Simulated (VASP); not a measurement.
Given:

```yaml
crystal:
  lattice:
    - [2.53233, -2.50957, -0.00498]
    - [2.53233, 2.50957, -0.00498]
    - [-1.90182, 0.00000, 5.24858]
  atoms:
    - { symbol: Na, position: [0.32473, 0.32473, 0.69005] }
    - { symbol: Na, position: [0.67527, 0.67527, 0.30995] }
    - { symbol: C, position: [0.00000, 0.00000, 0.00000] }
    - { symbol: N, position: [0.15550, 0.15550, 0.22745] }
    - { symbol: N, position: [0.84450, 0.84450, 0.77255] }
```

All values below come from PBE GGA, VASP's PBE PAW potentials (set 64) (plane waves; VASP). Run with 500 eV cut-off, Gaussian smearing of 0.050 eV, potentials Na_pv C N.

Task: Give the energies of bands 9 to 17 at the high-symmetry points, in eV from the valence-band maximum.

Result: 
| band | Γ | A | I2 | M2 | Y | V2 |
|---|---|---|---|---|---|---|
| 9 | -5.78 | -4.93 | -5.01 | -5.01 | -5.02 | -5.26 |
| 10 | -3.91 | -4.77 | -4.91 | -4.93 | -4.94 | -5.05 |
| 11 | -3.81 | -3.86 | -4.84 | -4.85 | -4.84 | -3.99 |
| 12 | -3.63 | -3.85 | -3.79 | -3.75 | -3.73 | -3.73 |
| 13 | -0.29 | -0.12 | -1.15 | -1.18 | -1.15 | -1.43 |
| 14 | -0.18 | 0.00 | -0.74 | -0.77 | -0.71 | -0.09 |
| 15 | 3.01 | 3.75 | 4.77 | 4.74 | 4.67 | 5.34 |
| 16 | 6.29 | 5.93 | 6.10 | 6.00 | 5.86 | 6.26 |
| 17 | 6.62 | 6.21 | 6.40 | 6.43 | 6.06 | 6.42 |

The gap is indirect, 3.01 eV, from the valence maximum at A to the conduction minimum at Γ.

The structure comes from a computed database's Na2CN2 entry (C2/m); how it stands against other phases isn't given here. It was relaxed first.
